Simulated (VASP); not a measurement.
Data:

```yaml
crystal:
  lattice:
    - [1.81936, -3.15122, 0.00000]
    - [1.81936, 3.15122, 0.00000]
    - [0.00000, 0.00000, 5.49044]
  atoms:
    - { symbol: Mn, position: [0.00000, 0.00000, 0.50000], spin: 2.8 }
    - { symbol: Mn, position: [0.00000, 0.00000, 0.00000], spin: 2.8 }
    - { symbol: As, position: [0.33333, 0.66667, 0.25000], spin: -0.1 }
    - { symbol: As, position: [0.66667, 0.33333, 0.75000], spin: -0.1 }
```

These are PBE GGA with D4 dispersion, VASP's PBE PAW potentials (set 64) (plane waves; VASP) values and carry that method's errors. Run with 520 eV cut-off, 10×10×6 Γ-centred mesh, first-order Methfessel-Paxton smearing of 0.10 eV, potentials Mn_pv As.

Question: Give the stress tensor in GPa (positive for a compressed cell).

Answer: 
```
-3.30   0.00   0.00
 0.00  -3.30   0.00
 0.00   0.00  -3.37
```
The pressure is its mean diagonal, -3.33 GPa.

The compound is MnAs in the NiAs type structure. This cell is one point of a volume scan, at 1.03 of the reference volume.
